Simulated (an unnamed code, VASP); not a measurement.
# W2Se3S (2H-WSe2 under 2H-WSSe, AC): VASP beside the unnamed code

Aim: how closely do two programs agree when they are given the same cell, functional and k mesh? Of the first pair: The structure shown is the start of the unnamed-code relaxation below; VASP solves that cell, so the two are compared at the walk's first step.

Method: plane waves, with VASP 6.6.1 beside it; LDA, in the unnamed code.

## Step 1: Set-up

The cell holds 6 atoms: 3 Se, 2 W and 1 S. Its edges and angles: a = 3.285 Å, b = 3.285 Å, c = 51.845 Å, α = 90.0°, β = 90.0°, γ = 120.0°. Vacuum lies along c.

## Step 2: unnamed code: relaxation, LDA

The unnamed code runs on its default PAW (the set named soft_2) files.

The two programs are compared at the cell with which this relaxation starts, whose forces are those of its first step.

Input file input.yaml:

```yaml
crystal:
  lattice:
    - [3.285, 0.0, 0.0]
    - [-1.6425, 2.8448934514, 0.0]
    - [0.0, 0.0, 51.8451607451]
  atoms:
    - { symbol: Se, position: [0.3333333333, 0.6666666667, 0.3992658081] }
    - { symbol: W, position: [0.0, 0.0, 0.4353381038] }
    - { symbol: Se, position: [0.3333333333, 0.6666666667, 0.4714103994] }
    - { symbol: Se, position: [0.0, 0.0, 0.5312038296] }
    - { symbol: W, position: [0.6666666667, 0.3333333333, 0.5680581841] }
    - { symbol: S, position: [0.0, 0.0, 0.6007341919] }
  periodic: [true, true, false]
kpoints:
  mp_grid: { grid: [12, 12, 1] }
hamiltonian:
  xc: lda
scf:
  occupations: { method: fermi_dirac, width: 0.05 }
  convergence: { dr2_threshold: 1.0e-09 }
relax:
  f_tol: 0.004
  max_steps: 90
  cell: {}
output:
  write_potential: true
  write_density: true
  volumetric_format: npy
```

Command:

```bash
$ dft run input.yaml --threads 4 --pin off --max-ram 12288MiB --backend cpu --events-out ev --progress --plain --runs-dir out
```

Numbers of over 12 decimals in the logs are rounded to 6 here.

Log:

```text
Warning: relax.cell: scf.convergence.dr2_threshold = 1e-9 eV is looser than the 1.43539090989e-10 eV advised for a relaxation that steers and ends on the stress (1e-10 eV for each atom of the cell: 6, times the square of relax.cell.stress_2d_tol = 0.05 N/m over 20.4 Å (the atoms' height at the walk's start and 5 Å past either face), 2.446e-2 GPa, over a crystal's default 0.05). What an SCF threshold leaves in a stress goes as its square root, and in the free energy as the threshold itself, and one threshold admits the most on a small cell: [figures from the program's tests cut] Set scf.convergence.dr2_threshold to 1.43539090989e-10 eV or tighter. [rest of the remark cut]
Engine: dft, aarch64-unknown-linux-gnu
Pseudopotentials: kind: paw
Pseudopotential: Se, paw, valence charge 16, recommended cutoff 420 eV (normal), Se.paw
Pseudopotential: W, paw, valence charge 14, recommended cutoff 420 eV (normal), W.paw
Pseudopotential: S, paw, valence charge 6, recommended cutoff 420 eV (normal), S.paw
Functional definition: SPW92
  exchange = slater_x
  correlation = pw_c
Crystal: 6 atoms, lattice volume = 484.518 Å³
Basis set: ecut = 420 eV, 9641 PW (Γ)
Bands: 50, of which v1, the nominal top of the filled ones, is band 41 counted from 1 (40 counted from 0)
Symmetry: 6 space group operations
Space group: P3m1 (ITA 156), of the structure as read, at distance tolerance 7.9e-5 Å
k-points: 19 of 144 (time reversal used)
Non-local potential: Se, projectors of the file, l = 0: 2, l = 1: 2, l = 2: 3, l = 3: 1
Non-local potential: W, projectors of the file, l = 0: 3, l = 1: 2, l = 2: 2, l = 3: 1
Non-local potential: S, projectors of the file, l = 0: 2, l = 1: 2, l = 2: 2
PAW form: soft (Blöchl's): semilocal exchange-correlation on the pseudo side does not see the compensation charge
PAW frozen core: Se, regenerated for the run's functional, and the local potential with it (the file was generated under x = pbe(κ = 0.804, μ = 0.219515), c = pbe(β = 0.066725))
PAW frozen core: W, regenerated for the run's functional, and the local potential with it (the file was generated under x = pbe(κ = 0.804, μ = 0.219515), c = pbe(β = 0.066725))
PAW frozen core: S, regenerated for the run's functional, and the local potential with it (the file was generated under x = pbe(κ = 0.804, μ = 0.219515), c = pbe(β = 0.066725))
PAW one-centre angular grid: Se, 590 points (default); XC on 64 Gauss nodes
PAW one-centre angular grid: W, 590 points (default); XC on 64 Gauss nodes
PAW one-centre angular grid: S, 110 points (default); XC on 64 Gauss nodes
Initial density: superposition of atomic densities (neutral atoms: chi_scale 0, normalization atom), corrected by the library's trained network
Initial wavefunctions: pseudopotential atomic-orbital guess
Functional: x = slater, c = lda
SCF iter   1: F=—  HF=-37281.385891 eV  |F-HF|=—  |Δ(HF+E_count)|=         —  Δρ=3.88e-3  dr2=1.91e-1  ethr=1.77e-3  ⟨swp⟩=15.0  Hψ=5445  notcnv=0
preconditioner: auto → Resta (q_TF=auto, 2.029 Å⁻¹)  ε∞=2.7  [insulator: Δε(μ)=0.914 eV  Ē_g=7.829 eV  σ=0.050 eV  W_gap=1.00  n_scr=32 (ndim 8)  ℏωp=10.1 eV  f_vac=0.729  D(μ)=0.00/eV (n_scr^D=0)  ε∞_Penn≈2.7  vacuum switching on, ρ_ref=4.4e-3 e/Å³]
SCF iter   2: F=—  HF=-37281.406903 eV  |F-HF|=—  |Δ(HF+E_count)|=   2.10e-2  Δρ=3.35e-3  dr2=4.41e-1  ethr=2.33e-4  ⟨swp⟩=4.0  Hψ=1906  notcnv=0  defer=23  recentre
SCF iter   3: F=—  HF=-37281.373987 eV  |F-HF|=—  |Δ(HF+E_count)|=   3.29e-2  Δρ=2.22e-3  dr2=3.73e-2  ethr=2.33e-4  ⟨swp⟩=3.4  Hψ=1449  notcnv=0  defer=23
SCF iter   4: F=—  HF=-37281.373829 eV  |F-HF|=—  |Δ(HF+E_count)|=   1.58e-4  Δρ=1.12e-3  dr2=1.46e-2  ethr=4.54e-5  ⟨swp⟩=2.1  Hψ=1447  notcnv=0  defer=23
SCF iter   5: F=—  HF=-37281.373259 eV  |F-HF|=—  |Δ(HF+E_count)|=   5.70e-4  Δρ=2.32e-4  dr2=4.44e-4  ethr=1.78e-5  ⟨swp⟩=2.4  Hψ=1171  notcnv=0  defer=23
SCF iter   6: F=—  HF=-37281.373285 eV  |F-HF|=—  |Δ(HF+E_count)|=   2.58e-5  Δρ=1.18e-4  dr2=2.25e-4  ethr=5.41e-7  ⟨swp⟩=3.5  Hψ=2142  notcnv=0  defer=23
SCF iter   7: F=—  HF=-37281.373292 eV  |F-HF|=—  |Δ(HF+E_count)|=   6.90e-6  Δρ=9.58e-5  dr2=3.94e-4  ethr=2.75e-7  ⟨swp⟩=3.3  Hψ=1587  notcnv=0  defer=23
SCF iter   8: F=—  HF=-37281.373274 eV  |F-HF|=—  |Δ(HF+E_count)|=   1.74e-5  Δρ=4.12e-5  dr2=5.08e-5  ethr=2.75e-7  ⟨swp⟩=2.1  Hψ=1158  notcnv=0  defer=23
[...]
Initial wavefunctions: pseudopotential atomic-orbital guess (no wavefunctions were taken with the density)
iter 1 solved again at ethr=1.60e-7 eV; its pass at ethr=3.10e-3 eV (dr2=1.31e-4 eV) is discarded
SCF iter   1: F=—  HF=-37282.953466 eV  |F-HF|=—  |Δ(HF+E_count)|=         —  Δρ=2.64e-5  dr2=4.34e-7  ethr=1.60e-7  ⟨swp⟩=7.3  Hψ=10557  notcnv=0
SCF iter   2: F=—  HF=-37282.953338 eV  |F-HF|=—  |Δ(HF+E_count)|=   1.28e-4  Δρ=1.39e-5  dr2=1.54e-7  ethr=5.30e-10  ⟨swp⟩=4.5  Hψ=2580  notcnv=0
SCF iter   3: F=—  HF=-37282.953338 eV  |F-HF|=—  |Δ(HF+E_count)|=   3.58e-8  Δρ=4.39e-6  dr2=1.09e-7  ethr=1.87e-10  ⟨swp⟩=3.2  Hψ=1756  notcnv=0
SCF iter   4: F=—  HF=-37282.953338 eV  |F-HF|=—  |Δ(HF+E_count)|=   1.18e-9  Δρ=2.12e-6  dr2=9.54e-8  ethr=1.33e-10  ⟨swp⟩=3.1  Hψ=1469  notcnv=0
SCF iter   5: F=—  HF=-37282.953338 eV  |F-HF|=—  |Δ(HF+E_count)|=   6.26e-9  Δρ=1.02e-6  dr2=1.26e-8  ethr=1.16e-10  ⟨swp⟩=2.4  Hψ=1219  notcnv=0
SCF iter   6: F=-37282.953338 eV  HF=-37282.953338 eV  |F-HF|=1.53e-9  |Δ(HF+E_count)|=   1.35e-9  Δρ=3.40e-7  dr2=8.26e-10  ethr=1.22e-12  ⟨swp⟩=16.8  Hψ=8671  notcnv=0
SCF 8 converged in 6 iterations: F = -37282.953338 eV  dr2 = 8.26e-10
relax step   8: F+E_penalty+E_count = -37282.95333845 eV  Δ(F+E_penalty+E_count) = +1.006e-3 eV  max|allowed force component| = 1.924e-3 eV/Å  Δτ_max = 0.0000 Å  P = +0.003 N/m  Ω = 465.158 Å³  fix = [c, alpha, beta]  reactions: c +0.000 N/m  stress off target by 2.73e-3 N/m on what of the cell is left free  SCF on the basis re-selected at this cell (its energy is not comparable with the rows above)  (6 SCF iters)
basis re-selected at this cell: Δ(F+E_penalty+E_count) = +1.006e-3 eV, ΔP = +0.004 N/m vs the last step (what re-selecting the basis moved, of the pressure what is left beyond the Pulay correction that the steps carried, after the strain that the cell walked since its last selection, with what the two solves' SCF thresholds leave and, on support functions, any second-order correction that the steps lacked; it is no m [...]
WARN: The output density's exchange-correlation potential varies sharply where the density is thin. Do not read a vacuum level from v_tot or v_xc, or from such a field of the output density. On a cell that repeats whose density bears no net charge and no dipole along the vacuum's axis use v_es (v_loc + v_h of the components); under efield.dipole_correction with no amplitude use v_es + v_field, which holds any externa [...]
SCF converged after 6 iterations
Free energy (F): -37282.953338 eV
Harris-Foulkes:  -37282.953338 eV  (|F-HF|=1.53e-9)
Internal energy: -37282.953338 eV  (E = F + TS)
E sigma→0 (E₀):  -37282.953338 eV
Entropy (-TS):   -0.000000 eV (-0.000 meV/atom)
Fermi energy:    -4.870281 eV
--- Per-component energies (eV) ---
  E_band       = -2841.241098
  E_kinetic    = 1375.066641
  E_local      = -632089.068378  (includes V_loc(G=0)·N_el)
  E_nonlocal   = -1723.731276
  E_hartree    = 315044.932570
  E_xc         = -941.316656
  E_vxc        = -866.517134  (∫ρ·V_xc dr)
  E_paw        = -22669.818626  (= ΣΔE_a)
  E_vpaw       = 373.143516  (= ΣTr[D̂ρ^β])
  E_aug_tail   = -0.001958  (compensation charges beyond the density's cutoff)
  E_ewald      = 303713.612754
  E_core_change = 7.371590  (= ΣΔE_core)
  E_smearing   = -0.000000  (= −TS)
  E_closure    = 0.000000  (closes the sum)
  Σ components = -37282.953338   (vs F -37282.953338, Δ=0.00e0)
--- Forces (eV/Å), atoms counted from 1 ---
  atom   1  Se     0.00000000     0.00000000     0.00197078
  atom   2  W      0.00000000    -0.00000000    -0.00006076
  atom   3  Se     0.00000000     0.00000000    -0.00184276
  atom   4  Se     0.00000000     0.00000000     0.00115039
  atom   5  W      0.00000000    -0.00000000    -0.00114356
  atom   6  S      0.00000000     0.00000000     0.00020439
  max |Σ_I F_I| component: 2.78e-4 eV/Å
--- 2D stress c σ (N/m, compression-positive) ---
        0.002730      -0.000000       0.000000
        0.000000       0.002730      -0.000000
        0.000000      -0.000000       0.000000
  P = ½ c Tr σ = 0.0027 N/m
--- Band table (eV; the first three rows and the last of 19) ---
  k-point 0: bands = [... 37 lower, -6.7754, -6.7754, -6.1386, -5.4857, -2.6676, -2.6676, -2.4972, -2.4972, ... 5 higher]
  k-point 1: bands = [... 37 lower, -6.9681, -6.6845, -6.1222, -5.5908, -2.8634, -2.7878, -2.7546, -2.6919, ... 5 higher]
  k-point 2: bands = [... 37 lower, -7.2296, -6.7651, -6.2830, -5.9608, -3.6067, -3.2030, -2.8958, -2.8898, ... 5 higher]
  k-point 18: bands = [... 37 lower, -8.1911, -7.9321, -5.7062, -5.6884, -3.9615, -3.8224, -3.0355, -2.6610, ... 5 higher]
  the weakly bound empty levels are not read free of the cell's end (no_gap_told)
--- Relaxed structure (7 steps of the walk, 7 accepted, 1 SCFs on fresh bases) ---
  F+E_penalty+E_count = -37282.95333845 eV   max|allowed force component| = 1.924e-3 eV/Å   (the final SCF, on the basis selected at the relaxed cell)
  cell:  # Å, volume = 465.1583 Å³
    - [3.218704, 0, 0]
    - [-1.609352, 2.787479, 0]
    - [0, 0, 51.8451607451]
  atoms:
    - { symbol: Se, position: [0.333333, 0.666667, 0.406790] }
    - { symbol: W, position: [-3.522749985534875e-18, -1.8503717079240068e-17, 0.439110] }
    - { symbol: Se, position: [0.333333, 0.666667, 0.471497] }
    - { symbol: Se, position: [-1.1792043842466439e-17, -1.850371707924005e-17, 0.531437] }
    - { symbol: W, position: [0.666667, 0.333333, 0.563981] }
    - { symbol: S, position: [-2.994703392485458e-17, -1.8503717079240052e-17, 0.593196] }
```

Run time: 1.7 min. Hardware: 4 threads of Arm Neoverse V2, shared host; peak memory 1 GiB.

(Continued in part 2 of 2.)

[Lines on the potential files, build, host, timing and source positions are cut from VASP's logs without a mark.]

[Logs are printed without paths, hosts, clocks, repeated set-up lines and the standing remarks that a program may print on its own settings, such as how far it seeks lower states.]

[Hosts, paths, dates, database ids (printed as entryN), source tags and the programs' standing remarks are cut or masked in the printed files.]

[VASP runs that did not converge can be left out without a line of their own.]
